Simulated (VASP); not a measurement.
Data:

```xyz
3
Lattice="0.0000 3.5547 3.5547 3.5547 0.0000 3.5547 3.5547 3.5547 0.0000" Properties=species:S:1:pos:R:3 pbc="T T T"
Ca     5.3320     5.3320     5.3320
Ca     1.7773     1.7773     1.7773
Ge     0.0000     0.0000     0.0000
```

The numbers are results of PBEsol GGA, VASP's PBE PAW potentials (set 64) (plane waves; VASP 6.6.1), not measurements. Numerical set-up: 400 eV cut-off, 6×6×6 Γ-centred mesh, tetrahedra with Blöchl corrections, potentials Ca_sv Ge_d.

The job: Ca$_{2}$Ge (space group Fm-3m), 3 atoms, PBEsol, static run, 400 eV, 6×6×6 Γ-centred mesh. Roughly how much core time does it take on a busy server core?

About 40 core-seconds (one run on a shared machine, a rough figure). It had 16 irreducible k-points, 21 bands, up to 1660 plane waves and 16 electronic steps.

The structure comes from a computed database's Ca2Ge entry (Fm-3m); how it stands against other phases isn't given here. It was relaxed first.
